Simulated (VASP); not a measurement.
Write the native input for VASP 6.6.1 that does the following.

```
Task                   : single point
Functional             : PBE
Potentials or basis    : VASP PAW PBE potentials, release 64 (Ca_sv, Cu, Cl)
Cutoff                 : 520 eV
k mesh                 : 3 × 3 × 2
Occupations            : gaussian, width 0.02 eV
Spin                   : collinear spin, typed start
Starting moments       : [0.0, 0.0, 0.0, 3.0, 0.0, 0.0, 0.0, 0.0, 0.0, 0.0, 0.0, 0.0] μB
Fixed moment           : 3 μB
Dipole correction      : no
Further INCAR settings : ALGO = Normal; EDIFF = 1e-07; NBANDS = 64
```

The structure of Ca3CuCl8 (a cell with a defect) lies in POSCAR:

```
Ca3CuCl8
1.0
    6.2400000000      0.0000000000      0.0000000000
    0.0000000000      6.4300000000      0.0000000000
    0.0000000000      0.0000000000      8.4000000000
Ca Cu Cl
3 1 8
Direct
    0.0000000000      0.0000000000      0.0000000000
    0.0000000000      0.0000000000      0.5000000000
    0.5000000000      0.5000000000      0.7500000000
    0.5000000000      0.5000000000      0.2500000000
    0.2750000000      0.3250000000      0.0000000000
    0.2750000000      0.3250000000      0.5000000000
    0.7250000000      0.6750000000      0.0000000000
    0.7250000000      0.6750000000      0.5000000000
    0.7750000000      0.1750000000      0.2500000000
    0.7750000000      0.1750000000      0.7500000000
    0.2250000000      0.8250000000      0.2500000000
    0.2250000000      0.8250000000      0.7500000000
```

The cell was built by a generator and needn't be a form met in nature.

One way to write it, as run:

INCAR

```
SYSTEM = Ca3CuCl8
PREC = Accurate
ENCUT = 520
EDIFF = 1E-7
ISMEAR = 0
SIGMA = 0.02
LREAL = .False.
LASPH = .True.
NELM = 150
ALGO = Normal
ISIF = 2
LWAVE = .False.
LCHARG = .False.
ISPIN = 2
MAGMOM = 0 0 0 3 0 0 0 0 0 0 0 0
LORBIT = 11
NUPDOWN = 3.0
LMAXMIX = 4
GGA = PE
NBANDS = 64
```

KPOINTS

```
regular mesh
0
Gamma
  3 3 2
  0 0 0
```

Potentials or basis: VASP PAW PBE potentials, release 64 (Ca_sv, Cu, Cl).

Launch:

```console
$ cat potpaw_PBE.64/Ca_sv/POTCAR potpaw_PBE.64/Cu/POTCAR potpaw_PBE.64/Cl/POTCAR > POTCAR
$ mpirun -np 1 vasp_std > vasp.out
```

It gave:

```
Pressure                                              : 0.3 GPa
Largest force                                         : 0.272 eV/Å
Net moment                                            : 3.00 μB per cell
Site moments                                          : Ca +0.02, +0.01; Cu +1.15; Cl +0.17, +0.04 μB
Valence electrons inside the program's atomic spheres : Ca 8.10, 8.09; Cu 9.51; Cl 5.11, 5.10, 5.17
```

Caveat: the k mesh is coarse (spacing up to 0.37 Å⁻¹), so the values aren't converged; the total moment is fixed, so each spin has its own Fermi level.

Run time: 5.5 min on 1 thread of Intel(R) Xeon(R) 6975P-C (Granite Rapids) (shared host), peak memory 0.69 GiB.
